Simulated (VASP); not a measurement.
Given:

```yaml
crystal:
  lattice:
    - [0.00000, 3.16986, 3.16986]
    - [3.16986, 0.00000, 3.16986]
    - [3.16986, 3.16986, 0.00000]
  atoms:
    - { symbol: Mg, position: [0.25000, 0.25000, 0.25000] }
    - { symbol: Mg, position: [0.75000, 0.75000, 0.75000] }
    - { symbol: Si, position: [0.00000, 0.00000, 0.00000] }
```

These are revTPSS meta-GGA, VASP's PBE PAW potentials (set 64) (plane waves; VASP) values and carry that method's errors. Run with 520 eV cut-off, 6×6×6 Γ-centred mesh, Gaussian smearing of 0.050 eV, potentials Mg Si.

Q: Give the energy at these volumes per atom, relative to the lowest: 19.97, 20.60, 21.24, 21.88, 22.52 Å³.

A: 14.6, 3.4, 0.0, 3.3, 12.4 meV/atom. A third-order Birch-Murnaghan fit gives B0 = 56.2 GPa and B0′ = 3.8.

The compound is Mg2Si in the antifluorite structure. It was relaxed first.
